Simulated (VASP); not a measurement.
Here is the system:

```
CELL_PARAMETERS angstrom
      3.47257    -1.96518    -0.04513
      3.47257     1.96518    -0.04513
      2.40240     0.00000     3.18608
ATOMIC_POSITIONS crystal
  Sb 0.24994 0.24994 0.24994
  Sb 0.75006 0.75006 0.75006
```

The numbers are results of LDA (Ceperley-Alder, Perdew-Zunger), VASP's LDA PAW potentials (set 64) (plane waves; VASP 6.6.1), not measurements. Numerical set-up: 500 eV cut-off, 11×11×11 Γ-centred mesh, first-order Methfessel-Paxton smearing of 0.10 eV, potentials Sb.

Energy and stress use the plane-wave basis of the starting cell.

The ions, cell shape and volume at an external pressure of 45.0 GPa are relaxed. Predict the relaxed structure.

```
CELL_PARAMETERS angstrom
      3.49459    -1.88490     0.01065
      3.49459     1.88490     0.01065
      2.46783     0.00000     3.11027
ATOMIC_POSITIONS crystal
  Sb 0.25005 0.25005 0.25005
  Sb 0.74995 0.74995 0.74995
```
Space group R-3m (166), at a tolerance of 0.03 Å.

How do energy and volume change from the first to the last step?

The energy (σ→0) changes by +349.0 meV/atom and the volume by -6.9 %, in 14 ionic steps.

```tsv
step	E(σ→0) (eV)	max force (eV/Å)	pressure (GPa)	volume (Å³)
1	-8.6657	0.006	29.89	43.91
2	-3.2996	0.012	140.09	32.03
3	-8.0651	0.009	42.93	41.24
4	-7.9909	0.009	44.52	40.97
5	-7.9681	0.010	45.02	40.89
6	-7.9675	0.003	45.03	40.88
7	-7.9646	0.019	45.05	40.87
8	-7.9571	0.070	45.16	40.84
9	-7.9522	0.093	45.33	40.82
10	-7.9680	0.077	45.02	40.88
11	-7.9881	0.058	44.61	40.95
12	-7.9799	0.026	44.78	40.92
13	-7.9750	0.007	44.87	40.90
14	-7.9676	0.011	45.03	40.88
```

The cell derives from the a7 structure of Sb, but with the atoms at almost exactly 1/4 and 3/4 the layers are evenly spaced and the pairing of a7 is gone. This run relaxes it under an external pressure of 45 GPa, where real antimony is body-centred cubic, so the phase is hypothetical there. Symmetry was kept, so distortions that lower it aren't found.
